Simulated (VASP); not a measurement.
Given:

```
CELL_PARAMETERS angstrom
      4.38481     0.00000     0.00000
      0.00000     4.38481     0.00000
      0.00000     0.00000     4.38481
ATOMIC_POSITIONS crystal
  Co 0.85446 0.64554 0.35446
  Co 0.35446 0.85446 0.64554
  Co 0.14554 0.14554 0.14554
  Co 0.64554 0.35446 0.85446
  Si 0.15668 0.34332 0.65668
  Si 0.65668 0.15668 0.34332
  Si 0.84332 0.84332 0.84332
  Si 0.34332 0.65668 0.15668
```

Computed with PBEsol GGA, VASP's PBE PAW potentials (set 64) (plane waves; VASP). Numerical set-up: 480 eV cut-off, 10×10×10 Γ-centred mesh, first-order Methfessel-Paxton smearing of 0.10 eV, potentials Co Si.

Each row applies one change to this cell, which was relaxed at other settings and keeps the small stress of the first row; at a fixed cut-off the stress holds a Pulay part, so it need not integrate to ΔE exactly. Stress is in GPa, positive when the cell is compressed.

| change | ΔE (meV/atom) | σxx | σyy | σzz | largest shear component, with its sign (GPa) | largest force (eV/Å) |
|---|---|---|---|---|---|---|
| none | 0.0 | 0.34 | 0.34 | 0.34 | 0.00 | 0.018 |
| isotropic strain of +0.5 % with the ions relaxed | 1.4 | -3.21 | -3.21 | -3.21 | 0.00 | 0.005 |
| isotropic strain of -0.5 % with the ions relaxed | 2.1 | 4.11 | 4.11 | 4.11 | 0.00 | 0.001 |
| isotropic strain of +1.0 % with the ions relaxed | 6.3 | -6.47 | -6.47 | -6.47 | 0.00 | 0.004 |
| isotropic strain of -1.0 % with the ions relaxed | 8.1 | 8.18 | 8.18 | 8.18 | 0.00 | 0.002 |
| isotropic strain of +1.5 % with the ions relaxed | 14.3 | -9.45 | -9.45 | -9.45 | 0.00 | 0.000 |
| isotropic strain of -1.5 % with the ions relaxed | [?] | [?] | [?] | [?] | [?] | [?] |
| isotropic strain of +2.0 % with the ions relaxed | 25.4 | -12.20 | -12.20 | -12.20 | 0.00 | 0.001 |
| isotropic strain of -2.0 % with the ions relaxed | 32.3 | 17.31 | 17.31 | 17.31 | 0.00 | 0.004 |
| isotropic strain of +2.5 % with the ions relaxed | 39.2 | -14.70 | -14.70 | -14.70 | 0.00 | 0.001 |
| isotropic strain of -2.5 % with the ions relaxed | 51.0 | 22.36 | 22.36 | 22.36 | 0.00 | 0.004 |
| isotropic strain of +3.0 % with the ions relaxed | [?] | [?] | [?] | [?] | [?] | [?] |
| isotropic strain of -3.0 % with the ions relaxed | 74.3 | 27.80 | 27.80 | 27.80 | 0.00 | 0.004 |

### Question
Some entries are withheld; supply them.

### Answer

- isotropic strain of +3.0 % with the ions relaxed, ΔE (meV/atom): 55.7
- isotropic strain of +3.0 % with the ions relaxed, σxx: -17.02
- isotropic strain of +3.0 % with the ions relaxed, σyy: -17.02
- isotropic strain of +3.0 % with the ions relaxed, σzz: -17.02
- isotropic strain of +3.0 % with the ions relaxed, largest shear component, with its sign (GPa): 0.00
- isotropic strain of +3.0 % with the ions relaxed, largest force (eV/Å): 0.004
- isotropic strain of -1.5 % with the ions relaxed, ΔE (meV/atom): 18.1
- isotropic strain of -1.5 % with the ions relaxed, σxx: 12.58
- isotropic strain of -1.5 % with the ions relaxed, σyy: 12.58
- isotropic strain of -1.5 % with the ions relaxed, σzz: 12.58
- isotropic strain of -1.5 % with the ions relaxed, largest shear component, with its sign (GPa): 0.00
- isotropic strain of -1.5 % with the ions relaxed, largest force (eV/Å): 0.003

In the strained rows the ions were relaxed until the forces fell below 0.005 eV/Å, so the largest force there is only what the relaxation left over and says nothing about the strain. Failed runs are left out, and for metals the shear rows, which the mesh's noise covers.

The compound is CoSi in the B20 structure. The run is not spin-polarised, so no magnetic state was tried.
